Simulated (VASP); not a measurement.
Level of theory: modified Becke-Johnson potential (mBJ), VASP's LDA PAW potentials (set 64) (plane waves; VASP 6.6.1).

VASP ran on this input.

KPOINTS_OPT:
```
k-points along high-symmetry lines
15
Line-mode
Reciprocal
  0.000000   0.000000   0.000000 ! GAMMA
  0.500000   0.500000   0.000000 ! S

  0.000000   0.000000   0.000000 ! GAMMA
  0.000000   0.000000   0.500000 ! Z

  0.000000   0.000000   0.000000 ! GAMMA
  0.500000   0.000000   0.000000 ! X

  0.000000   0.000000   0.000000 ! GAMMA
  0.000000   0.500000   0.000000 ! Y

  0.000000   0.000000   0.000000 ! GAMMA
  0.500000   0.000000   0.500000 ! U

  0.000000   0.000000   0.000000 ! GAMMA
  0.000000   0.500000   0.500000 ! T

  0.500000   0.500000   0.000000 ! S
  0.500000   0.500000   0.500000 ! R

  0.000000   0.000000   0.500000 ! Z
  0.500000   0.500000   0.500000 ! R
```

**KPOINTS**
```
Automatic mesh
0
Gamma
7 7 5
0 0 0
```

**INCAR**
```
EDIFF=1E-6   # SCF stop (eV)
NELM=200
ISIF=0
LASPH=.True.   # aspherical one-centre terms
ALGO=Normal
LCHARG=.False.
LWAVE=.False.
SYSTEM=SiC
ENCUT=520
LORBIT=11   # lm-projected
PREC=Accurate
ISMEAR=0   # Gaussian
LREAL=.False.   # projection in real space or not
SIGMA=0.05
LMIXTAU=.True.
METAGGA=MBJ
```

POSCAR:
```
SiC
1
    3.0332728575     0.0000000000     0.0000000000
    0.0000000000     3.0332728575     0.0000000000
    0.0000000000     0.0000000000     4.3586540403
Si C
2 2
Direct
  0.0000000000   0.0000000000   0.0000000000
  0.5000000000   0.5000000000   0.5000000000
  0.5000000000   0.0000000000   0.2500000000
  0.0000000000   0.5000000000   0.7500000000
```

POTCAR, in this order: Si C (LDA.64 set). Program: vasp_std. Read from the step before: WAVECAR.

What VASP printed:

OUTCAR:
```
 ion  position               nearest neighbor table
   1  0.000  0.000  0.000-   3 1.87   4 1.87   4 1.87   3 1.87   2 3.06   2 3.06   2 3.06   2 3.06
                             2 3.06   2 3.06   2 3.06   2 3.06
   2  0.500  0.500  0.500-   3 1.87   4 1.87   3 1.87   4 1.87   1 3.06   1 3.06   1 3.06   1 3.06
                             1 3.06   1 3.06   1 3.06   1 3.06
   3  0.500  0.000  0.250-   1 1.87   2 1.87   2 1.87   1 1.87
   4  0.000  0.500  0.750-   1 1.87   2 1.87   1 1.87   2 1.87
  LATTYP: Found a simple tetragonal cell.
 ALAT       =     3.0332728575
 C/A-ratio  =     1.4369475629
 Subroutine PRICEL returns following result:
  LATTYP: Found a body centered tetragonal cell.
 ALAT       =     3.0332728575
 C/A-ratio  =     1.4369475629
 Subroutine GETGRP returns: Found  8 space group operations
The static configuration has the point symmetry D_2d.
The dynamic configuration has the point symmetry D_2d.
 Subroutine INISYM returns: Found  8 space group operations
 Subroutine IBZKPT returns following result:
 Found     30 irreducible k-points:

 Following reciprocal coordinates:
            Coordinates               Weight
  0.000000  0.000000  0.000000      1.000000
  0.142857  0.000000  0.000000      4.000000
  0.285714  0.000000  0.000000      4.000000
  0.428571  0.000000  0.000000      4.000000
  0.142857  0.142857  0.000000      4.000000
  0.285714  0.142857  0.000000      8.000000
  0.428571  0.142857  0.000000      8.000000
  0.285714  0.285714  0.000000      4.000000
  0.428571  0.285714  0.000000      8.000000
  0.428571  0.428571  0.000000      4.000000
  0.000000  0.000000  0.200000      2.000000
  0.142857  0.000000  0.200000      8.000000
  0.285714  0.000000  0.200000      8.000000
  0.428571  0.000000  0.200000      8.000000
  0.142857  0.142857  0.200000      8.000000
  0.285714  0.142857  0.200000     16.000000
  0.428571  0.142857  0.200000     16.000000
  0.285714  0.285714  0.200000      8.000000
  0.428571  0.285714  0.200000     16.000000
  0.428571  0.428571  0.200000      8.000000
  0.000000  0.000000  0.400000      2.000000
  0.142857  0.000000  0.400000      8.000000
  0.285714  0.000000  0.400000      8.000000
  0.428571  0.000000  0.400000      8.000000
  0.142857  0.142857  0.400000      8.000000
  0.285714  0.142857  0.400000     16.000000
  0.428571  0.142857  0.400000     16.000000
  0.285714  0.285714  0.400000      8.000000
  0.428571  0.285714  0.400000     16.000000
  0.428571  0.428571  0.400000      8.000000
   k-points           NKPTS =     30   k-points in BZ     NKDIM =     30   number of bands    NBANDS=     12
   number of dos      NEDOS =    301   number of ions     NIONS =      4
   total plane-waves  NPLWV =  18432
   dimension x,y,z NGX =    24 NGY =   24 NGZ =   32
   dimension x,y,z NGXF=    48 NGYF=   48 NGZF=   64
   ions per type =               2   2
   PREC   = accura    normal or accurate (medium, high low for compatibility)
   ISTART =      1    job   : 0-new  1-cont  2-samecut
   ICHARG =      0    charge: 1-file 2-atom 10-const
   ISPIN  =      1    spin polarized calculation?
   LNONCOLLINEAR =      F non collinear calculations
   LSORBIT =      F    spin-orbit coupling
   INIWAV =      1    electr: 0-lowe 1-rand  2-diag
   ENCUT  =  520.0 eV  38.22 Ry    6.18 a.u.   5.64  5.64  8.10*2*pi/ulx,y,z
   NELM   =    200;   NELMIN=  2; NELMDL=  0     # of ELM steps
   EDIFF  = 0.1E-05   stopping-criterion for ELM
   LREAL  =      F    real-space projection
   NLSPLINE    = F    spline interpolate recip. space projectors
   LMAXMIX     =    2 max onsite mixed and CHGCAR
   VOSKOWN=      0    Vosko Wilk Nusair interpolation
   EDIFFG = 0.1E-04   stopping-criterion for IOM
   NSW    =      0    number of steps for IOM
...
```

**OSZICAR**
```
       N       E                     dE             d eps       ncg     rms          rms(c)
DAV:   1    -0.365647852151E+02   -0.36565E+02   -0.40882E+00   720   0.213E+01    0.387E+00
DAV:   2    -0.366755589420E+02   -0.11077E+00   -0.16840E+00   720   0.144E+01    0.330E+00
DAV:   3    -0.362875613749E+02    0.38800E+00   -0.39894E-02   924   0.164E+00    0.239E+00
DAV:   4    -0.353375092145E+02    0.95005E+00   -0.14292E-01   720   0.350E+00    0.906E-01
DAV:   5    -0.350054803349E+02    0.33203E+00   -0.70895E-02   776   0.204E+00    0.433E-01
DAV:   6    -0.348970354602E+02    0.10844E+00   -0.36205E-03   848   0.584E-01    0.189E-01
DAV:   7    -0.348021172877E+02    0.94918E-01   -0.11103E-02   720   0.946E-01    0.120E-01
DAV:   8    -0.347794398552E+02    0.22677E-01   -0.12764E-03   768   0.308E-01    0.631E-02
DAV:   9    -0.348021747689E+02   -0.22735E-01   -0.16986E-04   884   0.107E-01    0.688E-02
DAV:  10    -0.347930320956E+02    0.91427E-02   -0.66066E-05   740   0.713E-02    0.306E-02
DAV:  11    -0.347776157062E+02    0.15416E-01   -0.48970E-05   836   0.621E-02    0.663E-03
DAV:  12    -0.347721347631E+02    0.54809E-02   -0.48351E-06   820   0.238E-02    0.728E-03
DAV:  13    -0.347738655481E+02   -0.17308E-02   -0.55159E-06   748   0.232E-02    0.453E-03
DAV:  14    -0.347717752705E+02    0.20903E-02   -0.72652E-07   468   0.924E-03    0.288E-04
DAV:  15    -0.347719644178E+02   -0.18915E-03   -0.17232E-07   384   0.458E-03    0.714E-04
DAV:  16    -0.347713024946E+02    0.66192E-03   -0.18956E-08   384   0.138E-03    0.601E-04
DAV:  17    -0.347715204878E+02   -0.21799E-03   -0.44241E-08   384   0.209E-03    0.212E-04
DAV:  18    -0.347714432126E+02    0.77275E-04   -0.63760E-09   384   0.658E-04    0.686E-05
DAV:  19    -0.347713943576E+02    0.48855E-04   -0.73825E-10   384   0.248E-04    0.143E-04
DAV:  20    -0.347713695638E+02    0.24794E-04   -0.33681E-10   384   0.207E-04    0.204E-04
DAV:  21    -0.347714032655E+02   -0.33702E-04   -0.38582E-10   384   0.188E-04    0.120E-04
DAV:  22    -0.347714245868E+02   -0.21321E-04   -0.40999E-10   384   0.176E-04    0.636E-05
DAV:  23    -0.347714420686E+02   -0.17482E-04   -0.70827E-11   384   0.684E-05    0.346E-05
DAV:  24    -0.347714460420E+02   -0.39735E-05   -0.27406E-11   384   0.528E-05    0.308E-05
DAV:  25    -0.347714496700E+02   -0.36279E-05   -0.45075E-12   384   0.222E-05    0.249E-05
DAV:  26    -0.347714610028E+02   -0.11333E-04   -0.16049E-11   384   0.292E-05    0.676E-06
DAV:  27    -0.347714617585E+02   -0.75571E-06   -0.98678E-12   384   0.385E-05
   1 F= -.34771462E+02 E0= -.34771462E+02  d E =-.403337E-12
       N       E                     dE             ncg
       N       E                     dE             ncg
       N       E                     dE             ncg
       N       E                     dE             ncg
```

OUTCAR:
```
------------------------ aborting loop because EDIFF is reached ----------------------------------------
  volume of cell :       40.10
      direct lattice vectors                 reciprocal lattice vectors
     3.033272858  0.000000000  0.000000000     0.329676902  0.000000000  0.000000000
     0.000000000  3.033272858  0.000000000     0.000000000  0.329676902  0.000000000
     0.000000000  0.000000000  4.358654040     0.000000000  0.000000000  0.229428624
  FREE ENERGIE OF THE ION-ELECTRON SYSTEM (eV)
  ---------------------------------------------------
  free  energy   TOTEN  =       -34.7714617585 eV

  energy  without entropy=      -34.7714617585  energy(sigma->0) =      -34.77146176

     CMBJ =    1.0000

     CMBJA=   -0.0120

     CMBJB=    1.0230

     CMBJE=    0.5000

    CMBJ =    1.2118

 total charge

# of ion       s       p       d       tot
------------------------------------------
    1        0.632   0.960   0.000   1.592
    2        0.632   0.960   0.000   1.592
    3        0.876   1.760   0.000   2.635
    4        0.876   1.760   0.000   2.635
--------------------------------------------------
tot          3.016   5.439   0.000   8.455
```
(Selected blocks of OUTCAR.)

OUTCAR:
```
 val. band max:        8.4534132810   @ k =   0.0000   0.0000   0.0000

 cond. band min:      10.8352670282   @ k =   0.0000   0.0000   0.0000


 Fermi energy:         8.6779496478

 k-point     1 :       0.0000    0.0000    0.0000
  band No.  band energies     occupation
      1      -7.3795      2.00000
      2      -2.6093      2.00000
      3       0.5450      2.00000
      4       5.2993      2.00000
      5       5.2993      2.00000
      6       8.3284      2.00000
      7       8.4534      2.00000
      8       8.4534      2.00000
      9      10.8353      0.00000
     10      13.8226      0.00000
     11      15.7800      0.00000
     12      16.6295      0.00000

 k-point     2 :       0.1429    0.0000    0.0000
  band No.  band energies     occupation
      1      -7.1102      2.00000
      2      -2.5455      2.00000
      3       0.7589      2.00000
      4       4.0840      2.00000
      5       5.5013      2.00000
      6       7.3038      2.00000
      7       7.8158      2.00000
      8       8.4209      2.00000
      9      11.7218      0.00000
     10      15.1057      0.00000
     11      16.1234      0.00000
     12      16.6613      0.00000

 k-point     3 :       0.2857    0.0000    0.0000
  band No.  band energies     occupation
      1      -6.3206      2.00000
      2      -2.6667      2.00000
      3       1.2216      2.00000
      4       2.7770      2.00000
      5       5.1656      2.00000
      6       6.0710      2.00000
      7       6.4782      2.00000
      8       8.2231      2.00000
      9      12.9301      0.00000
     10      16.4719      0.00000
     11      16.9743      0.00000
     12      17.3965      0.00000

 k-point     4 :       0.4286    0.0000    0.0000
  band No.  band energies     occupation
      1      -5.0860      2.00000
      2      -3.6460      2.00000
      3       1.7954      2.00000
      4       3.1795      2.00000
      5       3.3488      2.00000
      6       4.8217      2.00000
...
```

mBJ is a potential without an energy functional, so only the levels count. The band edges printed above come from the 7 × 7 × 5 mesh, which misses the point S. On the path, the conduction band's minimum lies at S, at 10.685 eV, so the gap is 2.23 eV and indirect. The low empty level at Γ is a zone-boundary (X) valley of zinc blende, folded there by the four-atom cell, so it's no sign of a direct gap.

The compound is SiC in the zinc blende structure. This cell is a film held at an in-plane strain of -1 % and -1 %.
